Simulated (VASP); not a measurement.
Calculation: AM05 GGA, VASP's PBE PAW potentials (set 64) (plane waves; VASP).

VASP input:

### KPOINTS
```
Automatic
0
gamma
  9 9 9
```

INCAR:
```
! general
SYSTEM  = EuO
PREC    = Accurate
ENCUT   = 520
LREAL   = .FALSE.
LASPH   = .TRUE.

! electronic loop
EDIFF   = 1E-7
NELM    = 100
ALGO    = Normal
LMAXMIX = 6

! smearing
ISMEAR  = 0
SIGMA   = 0.05

! functional
GGA     = AM

! ions
ISIF    = 2

! output
LWAVE   = .FALSE.
LCHARG  = .FALSE.
```

POSCAR:
```
EuO
4.8571790
  0.0000000000   0.4999999828   0.4999999828
  0.4999999828   0.0000000000   0.4999999828
  0.4999999828   0.4999999828   0.0000000000
Eu O
1 1
Direct
  0.0000000000   0.0000000000   0.0000000000
  0.5000000000   0.5000000000   0.5000000000
```

POTCAR, in this order: Eu_2 O (PBE.64 set). Program: vasp_std.

The 4f electrons are frozen in the core of the lanthanide potential, so 4f levels, which can set the real gap, and their magnetism are missing.

Q: What does the run give for the energy per atom (σ→0), pressure?

A: 
The energy per atom (σ→0) comes out as -6770 meV/atom and the pressure is 4.00 GPa.

**OSZICAR**
```
...
DAV:   8    -0.135399951452E+02   -0.12119E-01   -0.76221E-02  1211   0.367E+00    0.359E-01
DAV:   9    -0.135399572141E+02    0.37931E-04   -0.26975E-03  1127   0.495E-01    0.144E-01
DAV:  10    -0.135403126845E+02   -0.35547E-03   -0.71976E-04  1002   0.302E-01    0.554E-02
DAV:  11    -0.135403202383E+02   -0.75538E-05   -0.36288E-05  1213   0.776E-02    0.229E-02
DAV:  12    -0.135403239522E+02   -0.37139E-05   -0.15965E-05   869   0.392E-02    0.216E-03
DAV:  13    -0.135403241057E+02   -0.15349E-06   -0.85923E-07  1096   0.108E-02    0.171E-03
DAV:  14    -0.135403241489E+02   -0.43239E-07   -0.54073E-08   514   0.250E-03
   1 F= -.13540324E+02 E0= -.13540324E+02  d E =-.340929E-19
```

The compound is EuO in the rock salt structure. This cell is one point of a volume scan, at 0.97 of the reference volume.
